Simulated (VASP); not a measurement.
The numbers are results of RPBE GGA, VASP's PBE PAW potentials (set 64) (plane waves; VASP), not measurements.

A VASP calculation is set up with these files.

### POSCAR
```
Yb
1
    0.0000000000     2.7400000000     2.7400000000
    2.7400000000     0.0000000000     2.7400000000
    2.7400000000     2.7400000000     0.0000000000
Yb
1
Direct
  0.0000000000   0.0000000000   0.0000000000
```

**INCAR**
```
! general
SYSTEM  = Yb
PREC    = Accurate
ENCUT   = 520   ! plane-wave cut-off (eV)
LREAL   = F   ! projection in real space or not
LASPH   = T

! electronic loop
EDIFF   = 1E-6
NELM    = 100   ! most electronic steps
ALGO    = Normal   ! blocked Davidson
LMAXMIX = 6   ! l cut-off of mixed one-centre charges

! smearing
ISMEAR  = 1
SIGMA   = 0.1   ! width (eV)

! functional
GGA     = RP   ! RPBE

! ions
IBRION  = 2
NSW     = 60
ISIF    = 3
EDIFFG  = -0.01   ! ionic stop

! output
LWAVE   = F
LCHARG  = F
```

KPOINTS:
```
Automatic
0
G
  10 10 10
```

POTCAR, in this order: Yb_2 (PBE.64 set). Program: vasp_std.

Task: What will the output report for the number of irreducible k-points (NKPTS), largest plane-wave count, number of space-group operations, FFT grid (NGX, NGY, NGZ)?

Result: 
```yaml
number of irreducible k-points (NKPTS): 47
largest_plane_wave_count: 1122
number_of_space_group_operations: 48
FFT grid (NGX, NGY, NGZ): 30 × 30 × 30
```

The compound is Yb in the fcc structure. This run relaxes it. Symmetry was kept, so distortions that lower it aren't found. The 4f electrons are frozen in the core of the lanthanide potential, so the 4f levels are missing from the bands. In divalent Yb the 4f shell is full and carries no magnetic moment.
